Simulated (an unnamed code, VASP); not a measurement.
# Cross-check of ZrN (ZrN strained to the junction's net) between VASP and the unnamed code

Aim: how closely do two programs agree when they are given the same cell, functional and k mesh? The cell is generated by rule, not measured, and may not be a known phase. The structure shown is the end of the unnamed-code relaxation below.

Program: the unnamed code. Level of theory: plane waves, with VASP 6.6.1 beside it; PBE. Results are calculated unless marked as measured.

**1. Set-up**

Symmetry: R-3m, No. 166, trigonal system. The conventional cell has a = 3.191 Å, b = 3.191 Å, c = 8.077 Å, α = 90.00°, β = 90.00°, γ = 120.00°. Zr has 6 N at 2.28 Å nearest. Nearest to N lie 6 Zr at 2.28 Å. Farther neighbours and most contacts between anions are not listed.

As a file:

```
Zr N
1.0
     3.19100    0.00000    0.00000
    -1.59550    2.76349    0.00000
     0.00000    0.00000    8.07658
Zr N
3 3
Direct
  0.00000 0.00000 0.00000
  0.66667 0.33333 0.33333
  0.33333 0.66667 0.66667
  0.33333 0.66667 0.16667
  0.00000 0.00000 0.50000
  0.66667 0.33333 0.83333
```

**2. The unnamed code: relaxation, PBE**

The unnamed code runs on its default PAW (the set named soft_2) files.

This run makes the geometry at which the two programs are then compared.

The input, input.yaml:

```yaml
crystal:
  lattice:
    - [3.191, 0.0, 0.0]
    - [-1.5955, 2.7634870635, 0.0]
    - [0.0, 0.0, 8.0732120767]
  atoms:
    - { symbol: Zr, position: [0.0, 0.0, 0.0] }
    - { symbol: "N", position: [0.3333333333, 0.6666666667, 0.1666666667] }
    - { symbol: Zr, position: [0.6666666667, 0.3333333333, 0.3333333333] }
    - { symbol: "N", position: [0.0, 0.0, 0.5] }
    - { symbol: Zr, position: [0.3333333333, 0.6666666667, 0.6666666667] }
    - { symbol: "N", position: [0.6666666667, 0.3333333333, 0.8333333333] }
kpoints:
  mp_grid: { grid: [12, 12, 4] }
scf:
  occupations: { method: fermi_dirac, width: 0.1 }
  max_iter: 150
hamiltonian:
  xc: pbe
relax:
  f_tol: 0.01
  max_steps: 40
  cell: { fix: [a, b, angles] }
```

Command:

```sh
dft run input.yaml --threads 4 --pin off --max-ram 12288MiB --backend cpu --events-out ev --progress --plain --runs-dir out
```

Numbers of over 12 decimals in the logs are rounded to 6 here.

Output:

```text
Engine: dft, aarch64-unknown-linux-gnu
Pseudopotentials: kind: paw
Pseudopotential: Zr, paw, valence charge 12, recommended cutoff 420 eV (normal), Zr.paw
Pseudopotential: N, paw, valence charge 5, recommended cutoff 420 eV (normal), N.paw
Functional definition: PBE
  parameter kappa = 0.804
  parameter beta = 0.066725
  exchange = pbe_x(kappa = kappa, mu = beta*pi^2/3)
  correlation = pbe_c(beta = beta)
Crystal: 6 atoms, lattice volume = 71.192 Å³
Basis set: ecut = 420 eV, 1419 PW (Γ), exchange–correlation on 48×48×108 points (8 copies of the dense FFT grid, shifted against one another)
Bands: 32, of which v1, the nominal top of the filled ones, is band 26 counted from 1 (25 counted from 0)
Symmetry: 36 space group operations
Space group: R-3m (ITA 166), of the structure as read, at distance tolerance 4.1e-5 Å
k-points: 69 of 576
Non-local potential: Zr, projectors of the file, l = 0: 3, l = 1: 2, l = 2: 2, l = 3: 2
Non-local potential: N, projectors of the file, l = 0: 2, l = 1: 2, l = 2: 1
PAW form: soft (Blöchl's): semilocal exchange-correlation on the pseudo side does not see the compensation charge
PAW one-centre angular grid: Zr, 590 points (default); XC on 64 Gauss nodes
PAW one-centre angular grid: N, 110 points (default); XC on 64 Gauss nodes
Initial density: superposition of atomic densities (neutral atoms: chi_scale 0, normalization atom), corrected by the library's trained network
Initial wavefunctions: pseudopotential atomic-orbital guess
Functional: x = pbe(κ = 0.804, μ = 0.219515), c = pbe(β = 0.066725)
SCF iter   1: F=—  HF=-13713.902939 eV  |F-HF|=—  |Δ(HF+E_count)|=         —  Δρ=1.40e-3  dr2=1.35e-3  ethr=1.77e-3  ⟨swp⟩=4.7  Hψ=8505  notcnv=0
preconditioner: auto → Kerker (q_TF=auto, 2.581 Å⁻¹)  [metal: Δε(μ)=0.018 eV  Ē_g=17.470 eV  σ=0.100 eV  W_gap=0.04  n_scr=24 (ndim 8)  ℏωp=29.5 eV  f_vac=0.000  D(μ)=1.88/eV (n_scr^D=4)]
SCF iter   2: F=—  HF=-13713.901146 eV  |F-HF|=—  |Δ(HF+E_count)|=   1.79e-3  Δρ=5.26e-4  dr2=1.03e-4  ethr=2.64e-6  ⟨swp⟩=2.0  Hψ=4519  notcnv=0
SCF iter   3: F=—  HF=-13713.901221 eV  |F-HF|=—  |Δ(HF+E_count)|=   7.52e-5  Δρ=2.48e-4  dr2=2.59e-5  ethr=2.02e-7  ⟨swp⟩=2.2  Hψ=3013  notcnv=0
SCF iter   4: F=—  HF=-13713.901212 eV  |F-HF|=—  |Δ(HF+E_count)|=   8.56e-6  Δρ=3.80e-5  dr2=7.23e-7  ethr=5.08e-8  ⟨swp⟩=3.0  Hψ=4204  notcnv=0
SCF iter   5: F=—  HF=-13713.901213 eV  |F-HF|=—  |Δ(HF+E_count)|=   1.28e-7  Δρ=1.20e-5  dr2=1.03e-7  ethr=1.42e-9  ⟨swp⟩=2.0  Hψ=3072  notcnv=0
SCF iter   6: F=-13713.901213 eV  HF=-13713.901213 eV  |F-HF|=3.95e-10  |Δ(HF+E_count)|=   1.55e-8  Δρ=2.85e-6  dr2=3.65e-9  ethr=1.96e-10  ⟨swp⟩=3.9  Hψ=6349  notcnv=0
SCF 1 converged in 6 iterations: F = -13713.901213 eV  dr2 = 3.65e-9
  greatest PAW one-centre occupation: 0.996 electrons in one spin orbital (limit 2), on the Zr atom at site 4 (counted from 0), in its partial waves of l = 0
relax step   1: F+E_penalty+E_count = -13713.90121261 eV  Δ(F+E_penalty+E_count) = +0.000e0 eV  max|allowed force component| = 9.656e-27 eV/Å  Δτ_max = 0.0000 Å  P = +5.705 GPa  Ω = 71.192 Å³  fix = [a, b, alpha, beta, gamma]  reactions: a +8.465, b +8.465 GPa  (6 SCF iters, dr2 threshold 1.00e-7 eV, accepted)
[...]
relax step   2: F+E_penalty+E_count = -13713.90108505 eV  Δ(F+E_penalty+E_count) = +1.276e-4 eV  max|allowed force component| = 2.090e-26 eV/Å  Δτ_max = 0.0000 Å  P = +5.484 GPa  Ω = 71.249 Å³  energy of the carried Pulay correction = -1.300e-4 eV  fix = [a, b, alpha, beta, gamma]  reactions: a +8.311, b +8.311 GPa  (4 SCF iters, dr2 threshold 8.58e-8 eV, accepted)
[...]
relax step   3: F+E_penalty+E_count = -13713.90116208 eV  Δ(F+E_penalty+E_count) = -7.703e-5 eV  max|allowed force component| = 9.698e-27 eV/Å  Δτ_max = 0.0000 Å  P = +5.590 GPa  Ω = 71.222 Å³  energy of the carried Pulay correction = -6.765e-5 eV  fix = [a, b, alpha, beta, gamma]  reactions: a +8.385, b +8.385 GPa  (3 SCF iters, dr2 threshold 7.31e-8 eV, accepted)
[...]
relax step   4: F+E_penalty+E_count = -13713.90123287 eV  Δ(F+E_penalty+E_count) = -7.079e-5 eV  max|allowed force component| = 8.851e-28 eV/Å  Δτ_max = 0.0000 Å  P = +5.591 GPa  Ω = 71.222 Å³  fix = [a, b, alpha, beta, gamma]  reactions: a +8.386, b +8.386 GPa  stress off target by 2.18e-3 GPa on what of the cell is left free  SCF on the basis re-selected at this cell (its energy is not comparable with the rows above)  (5 SCF iters)
basis re-selected at this cell: Δ(F+E_penalty+E_count) = -7.079e-5 eV, ΔP = +0.001 GPa vs the last step (what re-selecting the basis moved, of the pressure what is left beyond the Pulay correction that the steps carried, after the strain that the cell walked since its last selection, with what the two solves' SCF thresholds leave and, on support functions, any second-order correction that the steps lacked; it is no m [...]
SCF converged after 5 iterations
Free energy (F): -13713.901233 eV
Harris-Foulkes:  -13713.901233 eV  (|F-HF|=3.64e-12)
Internal energy: -13713.839129 eV  (E = F + TS)
E sigma→0 (E₀):  -13713.870181 eV
Entropy (-TS):   -0.062104 eV (-10.351 meV/atom)
Fermi energy:    17.934006 eV
--- Per-component energies (eV) ---
  E_band       = -63.779062
  E_kinetic    = 1406.126881
  E_local      = -1842.574758  (includes V_loc(G=0)·N_el)
  E_nonlocal   = 369.661077
  E_hartree    = 555.934000
  E_xc         = -673.874070
  E_vxc        = -813.683743  (∫ρ·V_xc dr)
  E_paw        = -9241.543292  (= ΣΔE_a)
  E_vpaw       = -295.176854  (= ΣTr[D̂ρ^β])
  E_aug_tail   = 0.000346  (compensation charges beyond the density's cutoff)
  E_ewald      = -4287.569313
  E_smearing   = -0.062104  (= −TS)
  E_closure    = 0.000000  (closes the sum)
  Σ components = -13713.901233   (vs F -13713.901233, Δ=0.00e0)
--- Forces (eV/Å), atoms counted from 1 ---
  atom   1  Zr     0.00000000     0.00000000     0.00000000
  atom   2  N     -0.00000000    -0.00000000     0.00000000
  atom   3  Zr     0.00000000     0.00000000    -0.00000000
  atom   4  N      0.00000000     0.00000000     0.00000000
  atom   5  Zr     0.00000000     0.00000000     0.00000000
  atom   6  N     -0.00000000     0.00000000    -0.00000000
  max |Σ_I F_I| component: 1.00e-27 eV/Å
--- Stress (GPa, compression-positive) ---
        8.385708       0.000000       0.000000
       -0.000000       8.385708       0.000000
       -0.000000       0.000000       0.002177
  P = ⅓ Tr σ = 5.5912 GPa (55.912 kbar)
--- Relaxed structure (3 steps of the walk, 3 accepted, 1 SCFs on fresh bases) ---
  F+E_penalty+E_count = -13713.90123287 eV   max|allowed force component| = 8.851e-28 eV/Å   (the final SCF, on the basis selected at the relaxed cell)
  cell:  # Å, volume = 71.2216 Å³
    - [3.191000, 0, 0]
    - [-1.595500, 2.763487, 0]
    - [0, 0, 8.076577]
  atoms:
    - { symbol: Zr, position: [0, 0, 0] }
    - { symbol: N, position: [0.333333, 0.666667, 0.166667] }
    - { symbol: Zr, position: [0.666667, 0.333333, 0.333333] }
    - { symbol: N, position: [0, 0, 0.500000] }
    - { symbol: Zr, position: [0.333333, 0.666667, 0.666667] }
    - { symbol: N, position: [0.666667, 0.333333, 0.833333] }
```

The job ended after 8 s (4 threads of Arm Neoverse V1, shared host; peak memory 0.46 GiB).

Reading the cycles: dr2 is the Hartree energy of the density residual (eV), the measure of convergence; HF is the Harris–Foulkes estimate of the energy, which meets the free energy F at convergence.

**3. VASP: single point, PBE**

The same cell, functional, mesh and smearing now go to VASP, with its own data sets.

Lines of VASP's logs that name or quote its potential files are left out.

The input, INCAR:

```
SYSTEM = ZrN
PREC = Accurate
ENCUT = 600
EDIFF = 1E-06
NELM = 120
ISMEAR = -1
SIGMA = 0.1
LREAL = .FALSE.
ALGO = Normal
GGA = PE
NBANDS = 31
LASPH = .TRUE.
LORBIT = 11
LWAVE = .FALSE.
LCHARG = .FALSE.
ISIF = 2
GGA_COMPAT = .FALSE.
KPAR = 2
```

The input, POSCAR:

```
ZrN
1.0
    3.1910000000      0.0000000000      0.0000000000
   -1.5955000000      2.7634870635      0.0000000000
    0.0000000000      0.0000000000      8.0765767375
Zr N
3 3
Direct
    0.0000000000      1.0000000000      1.0000000000
    0.6666666667      0.3333333333      0.3333333333
    0.3333333333      0.6666666667      0.6666666667
    0.3333333333      0.6666666667      0.1666666667
    0.0000000000      1.0000000000      0.5000000000
    0.6666666667      0.3333333333      0.8333333333
```

The input, KPOINTS:

```
Automatic mesh
0
Gamma
12 12 4
0 0 0
```

Potentials, in the order of the species: Zr_sv and N (PBE family, release 64).

Command:

```sh
mpirun -np 2 vasp_std
```

Output:

```text
[banner, memory and clock lines left out]
running    2 mpi-ranks, on    1 nodes
 distrk:  each k-point on    1 cores,    2 groups
 distr:  one band on    1 cores,    1 groups

 POSCAR found type information on POSCAR ZrN
 POSCAR found :  2 types and       6 ions
 LDA part: xc-table for (Slater+PW92), standard interpolation
 POSCAR, INCAR and KPOINTS ok, starting setup
 FFT: planning ... GRIDC
 FFT: planning ... GRID_SOFT
 FFT: planning ... GRID
 WAVECAR not read
 entering main loop
       N       E                     dE             d eps       ncg     rms          rms(c)
DAV:   1     0.542643728012E+03    0.54264E+03   -0.30671E+04  4278   0.188E+03
DAV:   2    -0.233380607225E+02   -0.56598E+03   -0.55076E+03  5034   0.504E+02
DAV:   3    -0.691396626425E+02   -0.45802E+02   -0.45398E+02  6692   0.127E+02
DAV:   4    -0.714067582232E+02   -0.22671E+01   -0.22634E+01  6335   0.243E+01
DAV:   5    -0.714587673748E+02   -0.52009E-01   -0.51998E-01  5919   0.367E+00    0.388E+01
DAV:   6    -0.611420852164E+02    0.10317E+02   -0.64204E+01  4975   0.406E+01    0.166E+01
DAV:   7    -0.611124561168E+02    0.29629E-01   -0.56879E+00  6747   0.109E+01    0.947E+00
DAV:   8    -0.610935209415E+02    0.18935E-01   -0.32152E-01  5191   0.379E+00    0.970E-01
DAV:   9    -0.610833293066E+02    0.10192E-01   -0.13139E-01  5843   0.150E+00    0.673E-01
DAV:  10    -0.610826891087E+02    0.64020E-03   -0.16973E-02  5451   0.868E-01    0.170E-01
DAV:  11    -0.610827678785E+02   -0.78770E-04   -0.64787E-04  6534   0.191E-01    0.432E-02
DAV:  12    -0.610827441311E+02    0.23747E-04   -0.53956E-05  5835   0.436E-02    0.139E-02
DAV:  13    -0.610827443599E+02   -0.22880E-06   -0.29154E-06  4271   0.121E-02
   1 F= -.61082744E+02 E0= -.61051707E+02  d E =-.620749E-01
```

Parts of OUTCAR (step 3):

```text
ion  position               nearest neighbor table
   1  0.000  0.000  0.000-   4 2.28   6 2.28   6 2.28   4 2.28   6 2.28   4 2.28   2 3.26   3 3.26
                             3 3.26   2 3.26   2 3.26   3 3.26
   2  0.667  0.333  0.333-   4 2.28   4 2.28   4 2.28   5 2.28   5 2.28   5 2.28   1 3.26   1 3.26
                             1 3.26   3 3.26   3 3.26   3 3.26
   3  0.333  0.667  0.667-   6 2.28   6 2.28   6 2.28   5 2.28   5 2.28   5 2.28   1 3.26   1 3.26
                             1 3.26   2 3.26   2 3.26   2 3.26
   4  0.333  0.667  0.167-   2 2.28   2 2.28   2 2.28   1 2.28   1 2.28   1 2.28
   5  0.000  0.000  0.500-   2 2.28   3 2.28   2 2.28   3 2.28   2 2.28   3 2.28
   6  0.667  0.333  0.833-   3 2.28   3 2.28   3 2.28   1 2.28   1 2.28   1 2.28

  LATTYP: Found a hexagonal cell.
 ALAT       =     3.1910000000
 C/A-ratio  =     2.5310488052

 Subroutine GETGRP returns: Found 12 space group operations
 (whereof 12 operations were pure point group operations)

The static configuration has the point symmetry D_3d.

 Found     69 irreducible k-points:

   k-points           NKPTS =     69   k-points in BZ     NKDIM =     69   number of bands    NBANDS=     31

   dimension x,y,z NGX =    28 NGY =   28 NGZ =   70
   dimension x,y,z NGXF=    56 NGYF=   56 NGZF=  140

   ENCUT  =  600.0 eV  44.10 Ry    6.64 a.u.   6.37  6.37 16.13*2*pi/ulx,y,z

   NELECT =      51.0000    total number of electrons

 k-points in reciprocal lattice and weights: Automatic mesh
   0.00000000  0.00000000  0.00000000       0.002
   0.08333333  0.00000000  0.00000000       0.010
   0.16666667  0.00000000  0.00000000       0.010
   0.25000000  0.00000000  0.00000000       0.010
   0.33333333  0.00000000  0.00000000       0.010
   0.41666667 -0.00000000  0.00000000       0.010
   0.50000000  0.00000000  0.00000000       0.005
   0.08333333  0.08333333  0.00000000       0.010
   0.16666667  0.08333333  0.00000000       0.021
[...]
0.33333333  0.25000000  0.50000000       0.021
   0.33333333  0.33333333  0.50000000       0.003

 average (electrostatic) potential at core
       1 -72.0860       2 -72.0860       3 -72.0860       4 -57.3782       5 -57.3782
       6 -57.3782

 E-fermi :  12.1352

 k-point     1 :       0.0000    0.0000    0.0000
  band No.  band energies     occupation
    ...
     23       9.5453      2.00000
     24       9.5453      2.00000
     25      11.4437      1.99802
     26      11.8947      1.83442
     27      11.8947      1.83442
     28      13.5662      0.00000
     29      13.5662      0.00000
     30      13.7961      0.00000
     31      13.7972      0.00000

 k-point     2 :       0.0833    0.0000    0.0000
  band No.  band energies     occupation
    ...
     23       9.1058      2.00000
     24       9.2744      2.00000
     25      11.5854      1.99185
     26      11.9997      1.59012
     27      12.1709      0.82355
     28      12.7826      0.00308
     29      13.3567      0.00001
     30      13.7931      0.00000
     31      14.0858      0.00000

 k-point     3 :       0.1667    0.0000    0.0000
  band No.  band energies     occupation
    ...
     22       7.7119      2.00000
     23       8.4121      2.00000
     24       8.7110      2.00000
     25      11.6559      1.98356
     26      11.7044      1.97345
     27      12.5117      0.04529
     28      12.8343      0.00184
     29      13.5179      0.00000
     30      13.7533      0.00000
     31      14.8391      0.00000

  Total        3.7978134      3.7978134      0.0755713      0.0000000      0.0000000     -0.0000000
  in kB       85.4343749     85.4343749      1.7000270      0.0000000      0.0000000     -0.0000000
  external PRESSURE =      57.5229256 kB  Pullay stress =       0.0000000 kB

  energy-cutoff  :      600.00
  volume of cell :       71.22
      direct lattice vectors                 reciprocal lattice vectors
     3.191000000  0.000000000  0.000000000     0.313381385  0.180930827  0.000000000
    -1.595500000  2.763487063  0.000000000     0.000000000  0.361861654  0.000000000
     0.000000000  0.000000000  8.076576737     0.000000000  0.000000000  0.123814833

 POSITION                                       TOTAL-FORCE (eV/Angst)
 -----------------------------------------------------------------------------------
      0.00000      0.00000      0.00000         0.000000     -0.000000     -0.000000
      1.59550      0.92116      2.69219        -0.000000     -0.000000     -0.000000
     -0.00000      1.84232      5.38438         0.000000      0.000000      0.000000
     -0.00000      1.84232      1.34610        -0.000000      0.000000     -0.000000
      0.00000      0.00000      4.03829         0.000000     -0.000000     -0.000000
      1.59550      0.92116      6.73048         0.000000     -0.000000     -0.000000
 -----------------------------------------------------------------------------------
    total drift:                               -0.000000      0.000000      0.000000

  FREE ENERGIE OF THE ION-ELECTRON SYSTEM (eV)
  ---------------------------------------------------
  free  energy   TOTEN  =       -61.0827443599 eV

  energy  without entropy=      -61.0206694305  energy(sigma->0) =      -61.05170690

 total charge
# of ion       s       p       d       tot
------------------------------------------
    1        2.164   6.035   1.691   9.890
    2        2.164   6.035   1.691   9.890
    3        2.164   6.035   1.691   9.890
    4        1.241   2.476   0.000   3.717
    5        1.241   2.476   0.000   3.717
    6        1.241   2.476   0.000   3.717
--------------------------------------------------
tot         10.213  25.533   5.073  40.820

[... 3 further parts left out ...]
```

The run ends at a pressure of 5.75 GPa.

**4. Side by side**

Known differences besides the potentials themselves: the cutoff is 420 eV in the unnamed code and 600 eV in VASP; the unnamed code's pressure holds a Pulay correction, VASP's none. Total energies have different zeros and are not compared.

Compared:

| quantity | unnamed code | VASP | difference |
| --- | --- | --- | --- |
| pressure (GPa) | 5.59 | 5.75 | -0.16 |

**5. What came out**

```
difference in pressure (single point, PBE) : -0.16 GPa
```

In words: The difference in pressure is -0.16 GPa (single point, PBE), within the 1 GPa picked in this series as the mark of a large difference. How closely two codes agree says nothing of how well the functional describes the real material.

[Lines on the potential files, build, host, timing and source positions are cut from VASP's logs without a mark.]

[Logs are printed without paths, hosts, clocks, repeated set-up lines and the standing remarks that a program may print on its own settings, such as how far it seeks lower states.]

[Hosts, paths, dates, database ids (printed as entryN), source tags and the programs' standing remarks are cut or masked in the printed files.]

[VASP runs that did not converge can be left out without a line of their own.]
